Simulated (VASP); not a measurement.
Runs of VASP 6.6.1 on CaBrCl. The cell holds a slab with vacuum, 3 atoms: a = 4.139 Å, b = 4.139 Å, c = 32.000 Å, α = 90.00°, β = 90.00°, γ = 120.00°. The cell was built by a generator and needn't be a form met in nature.

```tsv
task	cell	k mesh for the DOS	occupations for the DOS	gap on the mesh (eV)	largest force (eV/Å)
single point	as given	-	-	(b)	0.02
single point	biaxial strain -0.040, atoms relaxed	-	-	4.77	0.02
relaxation of the atoms	atoms relaxed from: strain along x +0.050, atoms relaxed	-	-	5.19	0.01
single point	strain along x +0.050, atoms relaxed	-	-	(a)	0.02
single point	strain along x -0.020, atoms relaxed	-	-	4.99	0.02
```

Alike in all rows: level PBE+D3(BJ); potentials or basis VASP PAW PBE potentials, release 64 (Ca_sv, Cl, Br); no spin polarisation; k mesh 6 × 6 × 1; cutoff (eV) 520; smearing gaussian 0.02 eV.

Estimate the missing entries.

(a) 5.20; (b) 5.13.

A k mesh can miss the band edges, and the runs leave out spin-orbit coupling on Br.

Wall times with 3 atoms in the input: PBE+D3(BJ) single point (4 runs), 2.4 to 5.7 min each; PBE+D3(BJ) relaxation, 13 min. They ran on one MPI rank of AMD EPYC 7R43 (Zen 3) or Intel Xeon Platinum 8488C (Sapphire Rapids). Each time covers all that its run computed. The hosts were shared, so the times are rough.
